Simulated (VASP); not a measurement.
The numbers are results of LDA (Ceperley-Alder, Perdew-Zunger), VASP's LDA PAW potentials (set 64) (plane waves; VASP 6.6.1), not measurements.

Input for VASP

File POSCAR:
```
P2Ru
1.0
  5.0776350800   0.0000000000   0.0000000000
  0.0000000000   5.8406083525   0.0000000000
  0.0000000000   0.0000000000   2.8493526713
P Ru
4 2
Direct
  0.3374456399   0.8719365577   0.5000000000
  0.6625543601   0.1280634423   0.5000000000
  0.8374456399   0.6280634423   1.0000000000
  0.1625543601   0.3719365577   0.0000000000
  0.5000000000   0.5000000000   0.5000000000
  0.0000000000   0.0000000000   0.0000000000
```

**KPOINTS**
```
k-points along high-symmetry lines
7
Line-mode
Reciprocal
  0.000000   0.000000   0.000000 ! GAMMA
  0.500000   0.000000   0.000000 ! X

  0.500000   0.000000   0.000000 ! X
  0.500000   0.500000   0.000000 ! S

  0.500000   0.500000   0.000000 ! S
  0.000000   0.500000   0.000000 ! Y

  0.000000   0.500000   0.000000 ! Y
  0.000000   0.000000   0.000000 ! GAMMA

  0.000000   0.000000   0.000000 ! GAMMA
  0.000000   0.000000   0.500000 ! Z

  0.000000   0.000000   0.500000 ! Z
  0.500000   0.000000   0.500000 ! U

  0.500000   0.000000   0.500000 ! U
  0.500000   0.500000   0.500000 ! R

  0.500000   0.500000   0.500000 ! R
  0.000000   0.500000   0.500000 ! T

  0.000000   0.500000   0.500000 ! T
  0.000000   0.000000   0.500000 ! Z

  0.500000   0.000000   0.000000 ! X
  0.500000   0.000000   0.500000 ! U

  0.000000   0.500000   0.000000 ! Y
  0.000000   0.500000   0.500000 ! T

  0.500000   0.500000   0.000000 ! S
  0.500000   0.500000   0.500000 ! R
```

### INCAR
```
SYSTEM = P2Ru
PREC = Accurate; ENCUT = 400; LREAL = .False.
LASPH = .True.; ICHARG = 11
EDIFF = 1E-7; NELM = 100; ALGO = Normal
LMAXMIX = 4
ISMEAR = 0; SIGMA = 0.05
LWAVE = .False.; LCHARG = .False.; LORBIT = 11
```

POTCAR, in this order: P Ru_pv (LDA.64 set). Program: vasp_std. Read from the step before: CHGCAR.

The run wrote:

OSZICAR:
```
       N       E                     dE             d eps       ncg     rms          rms(c)
DAV:   1     0.324417594297E+03    0.32442E+03   -0.22862E+04  5432   0.135E+03
DAV:   2    -0.317573557006E+02   -0.35617E+03   -0.34642E+03  5404   0.373E+02
DAV:   3    -0.495537355099E+02   -0.17796E+02   -0.17038E+02  5800   0.733E+01
DAV:   4    -0.499713512780E+02   -0.41762E+00   -0.41270E+00  5520   0.108E+01
DAV:   5    -0.499844100138E+02   -0.13059E-01   -0.13050E-01  6180   0.184E+00
DAV:   6    -0.499848515070E+02   -0.44149E-03   -0.44144E-03  6052   0.292E-01
DAV:   7    -0.499848600716E+02   -0.85646E-05   -0.85649E-05  6416   0.364E-02
DAV:   8    -0.499848601817E+02   -0.11016E-06   -0.11013E-06  4948   0.373E-03
DAV:   9    -0.499848601835E+02   -0.18017E-08   -0.17904E-08  3248   0.581E-04
   1 F= -.49984860E+02 E0= -.49984860E+02  d E =-.648553E-11
```

OUTCAR:
```
 val. band max:        9.9085375624   @ k =   0.0000   0.5000   0.5000

 cond. band min:      10.3582394390   @ k =   0.0000   0.0000   0.2500



 k-point     1 :       0.0000    0.0000    0.0000
  band No.  band energies     occupation
      1     -32.4732      2.00000
      2     -32.4692      2.00000
      3     -32.2955      2.00000
      4     -32.2942      2.00000
      5     -32.1418      2.00000
      6     -32.1339      2.00000
      7      -4.2931      2.00000
      8      -2.3190      2.00000
      9       0.1072      2.00000
     10       0.7180      2.00000
     11       3.0878      2.00000
     12       4.2163      2.00000
     13       4.7442      2.00000
     14       5.6787      2.00000
     15       6.1098      2.00000
     16       6.8434      2.00000
     17       6.8981      2.00000
     18       7.4982      2.00000
     19       7.7123      2.00000
     20       7.7884      2.00000
     21       8.6148      2.00000
     22       9.0428      2.00000
     23       9.3074      2.00000
     24       9.5860      2.00000
     25      11.4993      0.00000
     26      13.0750      0.00000
     27      13.4805      0.00000
     28      13.8727      0.00000

 k-point     2 :       0.0833    0.0000    0.0000
  band No.  band energies     occupation
      1     -32.4730      2.00000
      2     -32.4689      2.00000
      3     -32.2953      2.00000
      4     -32.2942      2.00000
      5     -32.1415      2.00000
      6     -32.1338      2.00000
      7      -4.2553      2.00000
      8      -2.3172      2.00000
      9       0.0958      2.00000
     10       0.5570      2.00000
     11       3.2320      2.00000
     12       4.2258      2.00000
     13       4.6165      2.00000
     14       5.5818      2.00000
     15       6.2751      2.00000
     16       6.7910      2.00000
     17       7.0083      2.00000
     18       7.5640      2.00000
     19       7.7027      2.00000
     20       7.7772      2.00000
     21       8.6551      2.00000
...
```

The density is held fixed in this step, so its total energy and stress have no physical meaning.

The structure comes from a computed database's P2Ru entry (Pnnm); how it stands against other phases isn't given here. It was relaxed first.
